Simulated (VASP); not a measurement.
# Si37PO30 (an interface model) in VASP: single point with PBE

Aim: the single point of Si37PO30 (an interface model) with PBE.

Everything below comes from runs of VASP 6.6.1. Logs are shortened: lines on timing, memory, paths and dates and some standing lists are left out, and cuts for length are marked.

## (1) The structure

The cell holds a interface, 68 atoms: a = 7.680 Å, b = 7.680 Å, c = 19.869 Å, α = 101.81°, β = 89.90°, γ = 90.00°.

The cell was built by a generator and needn't be a form met in nature.

## (2) Single point, PBE

Input file INCAR:

```
PREC = Accurate
ENCUT = 400
EDIFF = 1E-6
ISMEAR = 0
SIGMA = 0.02
LREAL = F
LASPH = T
NELM = 80
ALGO = Normal
ISIF = 2
LWAVE = F
LCHARG = F
GGA = PE
NBANDS = 206
NELECT = 332
```

Input file KPOINTS:

```
regular mesh
0
Gamma
  2 2 1
```

Input file POSCAR:

```
Si37PO30
1.0
    7.6799969400      0.0000352300      0.0068515500
    0.0000352300      7.6795939000     -0.0789777700
    0.0173134200     -3.8655216700     19.4891854700
P Si O
1 37 30
Direct
    0.0188501800      0.2915567000      0.1225097000
    0.3279103400      0.2377303700      0.0250998800
    0.1709329600      0.7659116300      0.0197232600
    0.7291293000      0.2427706800      0.0057920900
    0.7856863000      0.7178535700      0.0081065800
    0.2509378100      0.5132896600      0.9386390900
    0.2465874400      0.0236059800      0.9273508900
    0.7487396100      0.4489364500      0.9321915400
    0.7650480600      0.9534853100      0.9405056400
    0.4984759300      0.4477038600      0.8653605300
    0.5071008600      0.9281282700      0.8694787800
    0.0017974500      0.4352757100      0.8652516800
    0.9954331200      0.9628122600      0.8583371900
    0.5029286600      0.6523039100      0.7915390500
    0.4924134600      0.1528522900      0.8010983400
    0.0050920500      0.6621046600      0.7992778300
    0.9892001300      0.1624827800      0.7852228900
    0.7604855800      0.6277524900      0.7251655300
    0.7288522800      0.1167650800      0.7226381300
    0.2454119600      0.6086149200      0.7247152700
    0.2545963700      0.1212912900      0.7240824600
    0.7465224200      0.8297287800      0.6480352900
    0.7462061500      0.3389420000      0.6591803800
    0.2479007600      0.8311261300      0.6604795200
    0.2520428100      0.3252213800      0.6474985800
    0.0125601000      0.8399046100      0.5864904600
    0.9850316200      0.2504935000      0.5864928300
    0.4824693800      0.7509492700      0.5856434300
    0.5138718300      0.3425979000      0.5840237600
    0.4868627000      0.7996969600      0.1216325200
    0.2476097000      0.5956491500      0.2108289500
    0.7481342100      0.0934448800      0.2077964900
    0.4991337900      0.3903045700      0.2971805800
    0.9979728400      0.8937148400      0.2975111900
    0.7485980600      0.6881079700      0.3853394100
    0.2482435300      0.1892618800      0.3854156600
    0.9993615200      0.4858237500      0.4733142700
    0.4979832900      0.9866406900      0.4729106700
    0.2759761700      0.4331614000      0.0109652900
    0.1282349700      0.9232121200      0.9795560200
    0.0843556000      0.4819673500      0.1692678500
    0.9085816600      0.1639267400      0.1646199200
    0.5880144000      0.9754037200      0.1654290200
    0.4103321900      0.6630906200      0.1680304300
    0.3426235500      0.4646694600      0.2548980900
    0.1541342100      0.7752197800      0.2543496700
    0.8448575400      0.9651497500      0.2526513100
    0.6510236800      0.2706393900      0.2515511100
    0.5965621600      0.5670839100      0.3411227100
    0.4046592900      0.2589216400      0.3416247800
    0.0925126200      0.0722371700      0.3417713100
    0.9021812800      0.7627191300      0.3417125900
    0.8412058900      0.5500745800      0.4283865600
    0.6543419100      0.8714785900      0.4279141600
    0.3385347800      0.0497878000      0.4283642400
    0.1577529800      0.3748262100      0.4280076600
    0.2035168300      0.2035857500      0.0891076300
    0.8830767900      0.3204993900      0.0622113200
    0.6317370500      0.7082239900      0.0653264900
    0.3147122200      0.8438503600      0.0793489100
    0.5365273900      0.2407143200      0.0457807200
    0.9760977400      0.7283683500      0.0498773600
    0.0631764200      0.6732325100      0.5221250300
    0.9357747800      0.3495961000      0.5221137900
    0.9998354000      0.0302031300      0.5580078900
    0.5657627600      0.1748044100      0.5201849300
    0.4320439400      0.8547804400      0.5229086700
    0.4955657800      0.5314481400      0.5549410500
```

Potentials or basis: VASP PAW PBE potentials, release 64 (P, Si, O).

Command:

```sh
cat potpaw_PBE.64/P/POTCAR potpaw_PBE.64/Si/POTCAR potpaw_PBE.64/O/POTCAR > POTCAR
mpirun -np 1 vasp_std > vasp.out
```

OUTCAR:

```text
PREC = Accurate
   ENCUT = 400
   EDIFF = 1E-6
   ISMEAR = 0
   LREAL = F
   LASPH = T
   NELM = 80
   ISIF = 2
   GGA = PE
   NELECT = 332

 ion  position               nearest neighbor table
   1  0.019  0.292  0.123-  58 1.64  41 1.64  42 1.65  57 1.65   2 3.03
   2  0.328  0.238  0.025-  39 1.63  57 1.65  61 1.65   7 2.36   1 3.03   6 3.04   4 3.11
   3  0.171  0.766  0.020-  40 1.61  60 1.64  62 1.66   6 2.34   5 2.99   7 3.02  30 3.14
   4  0.729  0.243  0.006-  58 1.66  61 1.68   9 2.35   8 2.37   2 3.11
   5  0.786  0.718  0.008-  59 1.65  62 1.68   8 2.31   9 2.47   3 2.99
   6  0.251  0.513  0.939-  39 1.69   3 2.34  10 2.38  12 2.41   2 3.04
   7  0.247  0.024  0.927-  40 1.68  11 2.35   2 2.36  13 2.36   3 3.02
   8  0.749  0.449  0.932-   5 2.31  10 2.34  12 2.34   4 2.37
   9  0.765  0.953  0.941-   4 2.35  13 2.42  11 2.42   5 2.47
  10  0.498  0.448  0.865-   8 2.34  14 2.36  15 2.36   6 2.38
  11  0.507  0.928  0.869-   7 2.35  14 2.35  15 2.41   9 2.42
  12  0.002  0.435  0.865-   8 2.34  17 2.36  16 2.38   6 2.41
  13  0.995  0.963  0.858-  17 2.32   7 2.36  16 2.37   9 2.42
[... 12 lines left out ...]
  26  0.013  0.840  0.586-  63 1.66  65 1.67  24 2.34  22 2.39
  27  0.985  0.250  0.586-  64 1.66  65 1.67  23 2.35  25 2.39
  28  0.482  0.751  0.586-  67 1.66  68 1.67  24 2.33  22 2.39  29 3.14
  29  0.514  0.343  0.584-  66 1.66  68 1.67  23 2.33  25 2.39  28 3.14  38 3.15
  30  0.487  0.800  0.122-  59 1.63  60 1.64  44 1.64  43 1.64   3 3.14
  31  0.248  0.596  0.211-  45 1.64  46 1.64  41 1.65  44 1.65
  32  0.748  0.093  0.208-  48 1.64  47 1.64  42 1.65  43 1.65
  33  0.499  0.390  0.297-  45 1.64  49 1.64  48 1.64  50 1.64
  34  0.998  0.894  0.298-  46 1.64  47 1.64  52 1.64  51 1.64
  35  0.749  0.688  0.385-  49 1.63  52 1.63  54 1.65  53 1.65
  36  0.248  0.189  0.385-  50 1.63  51 1.64  55 1.65  56 1.65
  37  0.999  0.486  0.473-  63 1.64  64 1.64  56 1.64  53 1.64
  38  0.498  0.987  0.473-  67 1.64  66 1.64  54 1.64  55 1.64  29 3.15
  39  0.276  0.433  0.011-   2 1.63   6 1.69
  40  0.128  0.923  0.980-   3 1.61   7 1.68
  41  0.084  0.482  0.169-   1 1.64  31 1.65
  42  0.909  0.164  0.165-   1 1.65  32 1.65
  43  0.588  0.975  0.165-  30 1.64  32 1.65
  44  0.410  0.663  0.168-  30 1.64  31 1.65
[... 22 lines left out ...]
  67  0.432  0.855  0.523-  38 1.64  28 1.66
  68  0.496  0.531  0.555-  29 1.67  28 1.67

  LATTYP: Found a triclinic cell.
 ALAT       =    10.8611601543
 B/A-ratio  =     0.7071067812
 C/A-ratio  =     2.5016667510
 COS(alpha) =     0.0012764544
 COS(beta)  =     0.4946948501
 COS(gamma) =     0.7071067811

  Lattice vectors:

 A1 = (  -7.6800321700,  -7.6796291300,   0.0721262200)
 A2 = (  -7.6799969400,  -0.0000352300,  -0.0068515500)
 A3 = (  -0.0174191100, -19.1732600300, -19.2522521600)

Analysis of symmetry for initial positions (statically):
=====================================================================
 Subroutine PRICEL returns:
 Original cell was already a primitive cell.

 Routine SETGRP: Setting up the symmetry group for a
 triclinic supercell.

 Subroutine GETGRP returns: Found  1 space group operations
 (whereof  1 operations were pure point group operations)
 out of a pool of  2 trial point group operations.

The static configuration has the point symmetry C_1 .

Analysis of symmetry for dynamics (positions and initial velocities):
=====================================================================
 Subroutine PRICEL returns:
 Original cell was already a primitive cell.

 Routine SETGRP: Setting up the symmetry group for a
 triclinic supercell.

 Subroutine GETGRP returns: Found  1 space group operations
 (whereof  1 operations were pure point group operations)
 out of a pool of  2 trial point group operations.

The dynamic configuration has the point symmetry C_1 .

 Subroutine INISYM returns: Found  1 space group operations
 (whereof  1 operations are pure point group operations),
 and found     1 'primitive' translations

[... 164 lines left out ...]

  Cartesian coordinates                     Fractional coordinates (reciprocal lattice)
     0.065104244 -0.000000895 -0.000058014     0.500000000  0.000000000  0.000000000
    -0.000011843  0.065240686  0.012939971     0.000000000  0.500000000  0.000000000
    -0.000045872  0.000528762  0.051415424     0.000000000 -0.000000000  1.000000000

  Length of vectors
     0.065104270  0.066511578  0.051418163

  Shift w.r.t. Gamma in fractional coordinates (k-lattice)
     0.000000000  0.000000000  0.000000000

 Subroutine IBZKPT returns following result:
 ===========================================

 Found      4 irreducible k-points:

 Following reciprocal coordinates:
            Coordinates               Weight
  0.000000  0.000000  0.000000      1.000000
  0.500000  0.000000 -0.000000      1.000000
 -0.000000  0.500000  0.000000      1.000000
  0.500000  0.500000  0.000000      1.000000
   k-points           NKPTS =      4   k-points in BZ     NKDIM =      4   number of bands    NBANDS=    206
   number of dos      NEDOS =    301   number of ions     NIONS =     68
   total plane-waves  NPLWV = 350000
   dimension x,y,z NGX =    50 NGY =   50 NGZ =  140
   dimension x,y,z NGXF=   100 NGYF=  100 NGZF=  280
   ions per type =               1  37  30
   NGX,Y,Z   is equivalent  to a cutoff of  10.82, 10.82, 11.71 a.u.
   NGXF,Y,Z  is equivalent  to a cutoff of  21.65, 21.65, 23.43 a.u.
 SYSTEM =  unknown system
   PREC   = accura    normal or accurate (medium, high low for compatibility)
   ISTART =      0    job   : 0-new  1-cont  2-samecut
   ICHARG =      2    charge: 1-file 2-atom 10-const
   ISPIN  =      1    spin polarized calculation?
   LNONCOLLINEAR =      F non collinear calculations
   LSORBIT =      F    spin-orbit coupling
   LASPH  =      T    aspherical Exc in radial PAW
   ENCUT  =  400.0 eV  29.40 Ry    5.42 a.u.  12.52 12.52 32.40*2*pi/ulx,y,z
   NELM   =     80;   NELMIN=  2; NELMDL= -5     # of ELM steps
   EDIFF  = 0.1E-05   stopping-criterion for ELM
   LREAL  =      F    real-space projection
   EDIFFG = 0.1E-04   stopping-criterion for IOM
   NSW    =      0    number of steps for IOM
   IBRION =     -1    ionic relax: 0-MD 1-quasi-New 2-CG
   NFREE  =      0    steps in history (QN), initial steepest desc. (CG)
   ISIF   =      2    stress and relaxation
   ISYM   =      2    0-nonsym 1-usesym 2-fastsym
   POTIM  = 0.5000    time-step for ionic-motion
   TEBEG  =    0.0;   TEEND  =   0.0 temperature during run
   PSTRESS=    0.0 pullay stress
   NELECT =     332.0000    total number of electrons
   NUPDOWN=      -1.0000    fix difference up-down
   EMIN   =  10.00;   EMAX   =-10.00  energy-range for DOS
   EFERMI =   0.00;   METHOD = LEGACY
   ISMEAR =     0;   SIGMA  =   0.02  broadening in eV -4-tet -1-fermi 0-gaus
   EFERMI_NEDOS =   21; number of points for ismear=-14 and -15
   IALGO  =     38    algorithm
   IMIX   =      4    mixing-type and parameters
     AMIX     =   0.40;   BMIX     =  1.00
     AMIX_MAG =   1.60;   BMIX_MAG =  1.00
  volume/ion in A,a.u.               =      16.87       113.84
  Fermi-wavevector in a.u.,A,eV,Ry     =   1.082893  2.046371 15.954972  1.172657
  Thomas-Fermi vector in A             =   2.218946
   LORBIT       =      0    0 simple, 1 ext, 2 COOP (PROOUT), +10 PAW based schemes
   GGA     = PE    functional components
   LHFCALC =     F    Hartree Fock is set to
   AEXX    =    0.0000 exact exchange contribution
   IVDW    =     0    specifies the selected vdW correction
   LEPSILON=     F    determine dielectric tensor
   LRPA    =     F    only Hartree local field effects (RPA)
 non-spin polarized calculation
 Gauss-broadening in eV      SIGMA  =   0.02
  energy-cutoff  :      400.00
  volume of cell :     1147.11
 maximum number of plane-waves:     20859
   NGX = 25   NGY = 25   NGZ = 65

 number of electron     331.9999981 magnetization

 Free energy of the ion-electron system (eV)
  ---------------------------------------------------
  ext. energy  EPLUGINS =         0.00000000
  ---------------------------------------------------
  free energy    TOTEN  =      -471.29387595 eV

  energy without entropy =     -471.29387595  energy(sigma->0) =     -471.29387595

 E-fermi :   4.2169     XC(G=0):  -8.6593

 val. band max:        4.0660687682   @ k =   0.0000   0.0000   0.0000
 cond. band min:       4.7029775842   @ k =   0.0000   0.0000   0.0000
 fundamental gap:      0.6369088160
 Fermi energy:         4.2169308120

 k-point     1 :       0.0000    0.0000    0.0000
  band No.  band energies     occupation
      1     -20.3284      2.00000
      2     -18.9441      2.00000
      3     -18.6897      2.00000
      4     -18.4869      2.00000
      5     -17.9967      2.00000
      6     -17.7133      2.00000
[... 713 lines left out ...]
    177       6.8784      0.00000
    178       6.9457      0.00000
 [bands above 178 left out]

------------------------ aborting loop because EDIFF is reached ----------------------------------------

  FORCE on cell =-STRESS in cart. coord.  units (eV):
  Direction    XX          YY          ZZ          XY          YZ          ZX
  --------------------------------------------------------------------------------------
  -------------------------------------------------------------------------------------
  Total      -46.3915229    -42.3417977    -29.5624630      1.4691929     -0.9579045     -0.1660461
  in kB      -64.7952742    -59.1390025    -41.2900413      2.0520291     -1.3379101     -0.2319175
  external PRESSURE =     -55.0747727 kB  Pullay stress =       0.0000000 kB

 VOLUME and BASIS-vectors are now :
 -----------------------------------------------------------------------------
  energy-cutoff  :      400.00
  volume of cell :     1147.11
      direct lattice vectors                 reciprocal lattice vectors
     7.679996940  0.000035230  0.006851550     0.130208489 -0.000001791 -0.000116027
     0.000035230  7.679593900 -0.078977770    -0.000023687  0.130481371  0.025879941
     0.017313420 -3.865521670 19.489185470    -0.000045872  0.000528762  0.051415424

 POSITION                                       TOTAL-FORCE (eV/Angst)
 -----------------------------------------------------------------------------------
      0.14690      1.76547      2.36472        -0.107051      0.142231     -0.672353
      2.51879      1.72866      0.47265         1.224816      0.679684     -2.146708
      1.31313      5.80566      0.32507         0.019760     -0.167523     -0.489606
      5.59982      1.84202      0.09871        -1.427271     -0.590042     -1.735022
      6.03423      5.48152      0.10668        -0.083058      0.064514     -0.349989
      1.94347      0.31354     18.25449        -0.062791      0.252144     -0.337110
[... 60 lines left out ...]
      3.32718      4.54307     10.12652         0.019504     -0.026028      0.053635
      3.81557      1.93619     10.77677        -0.000373     -0.004846      0.071676
 -----------------------------------------------------------------------------------
    total drift:                               -0.003403      0.002648     -0.001137

  FREE ENERGIE OF THE ION-ELECTRON SYSTEM (eV)
  ---------------------------------------------------
  free  energy   TOTEN  =      -471.2938759486 eV

  energy  without entropy=     -471.2938759486  energy(sigma->0) =     -471.29387595
```

Run time: 38 min. Hardware: 1 thread of Intel Xeon Platinum 8259CL at 2.50GHz (Skylake/Cascade Lake), shared host; peak memory 0.99 GiB.

Results:

- Free energy: -471.2939 eV
- Largest force: 4.959 eV/Å
- Band gap on the k mesh: 0.64 eV, direct

Forces on the atoms (eV/Å):
```
P   -0.107  0.142 -0.672
Si   1.225  0.680 -2.147
Si   0.020 -0.168 -0.490
Si  -1.427 -0.590 -1.735
Si  -0.083  0.065 -0.350
Si  -0.063  0.252 -0.337
Si   0.103 -0.032 -0.102
Si   0.091  0.112  0.093
Si   0.061 -0.043  0.054
Si  -0.083 -0.078  0.030
Si  -0.029  0.117  0.060
Si   0.056 -0.031 -0.006
Si  -0.030  0.084 -0.052
Si   0.041 -0.010 -0.004
Si  -0.013  0.009 -0.008
Si   0.003 -0.017  0.025
Si  -0.009 -0.011 -0.005
Si  -0.009  0.025 -0.022
Si   0.022  0.006 -0.021
Si  -0.012 -0.012 -0.006
Si   0.000 -0.001 -0.011
Si  -0.014  0.005  0.025
Si  -0.004 -0.011  0.036
Si   0.003  0.014  0.029
Si   0.008 -0.005  0.028
Si   0.029  0.005 -0.095
Si  -0.021 -0.007 -0.097
Si  -0.016 -0.013 -0.094
Si   0.022  0.016 -0.102
Si   0.082 -0.051 -0.471
Si   1.961  1.017  1.470
Si  -1.862 -0.983  1.517
Si   0.031  0.007  0.903
Si  -0.031  0.032  0.989
Si  -0.059  0.001  0.547
Si   0.052  0.005  0.543
Si  -0.006  0.009  0.146
Si   0.001  0.002  0.125
O   -0.058 -0.522  0.696
O   -0.090  0.033  0.289
O   -2.290 -2.739 -2.191
O    2.836  2.535 -2.095
O    0.340  0.302  0.070
O   -0.352 -0.284  0.065
O   -0.531  0.216 -0.610
O    0.077 -0.547 -0.655
O   -0.086  0.489 -0.648
O    0.510 -0.230 -0.596
O   -0.163 -0.193 -0.364
O    0.157  0.184 -0.370
O   -0.171 -0.197 -0.398
O    0.180  0.187 -0.402
O   -0.062  0.091 -0.176
O    0.076 -0.102 -0.163
O   -0.076  0.094 -0.168
O    0.061 -0.099 -0.173
O   -3.530  0.282  2.711
O    3.370 -0.168  3.633
O   -0.152 -0.020  0.316
O    0.066  0.159  0.309
O   -0.107  0.027  0.460
O    0.061 -0.042  0.303
O   -0.023  0.027  0.049
O    0.021 -0.029  0.049
O    0.006  0.005  0.077
O   -0.020  0.030  0.062
O    0.020 -0.026  0.054
O    0.000 -0.005  0.072
```

Caveat: the cell is charged against a uniform background, so pressure and absolute levels hang on convention; the cutoff is under 1.25 times the usual one of these potentials, so pressure, stress and relaxed cells hold a basis-set (Pulay) error.
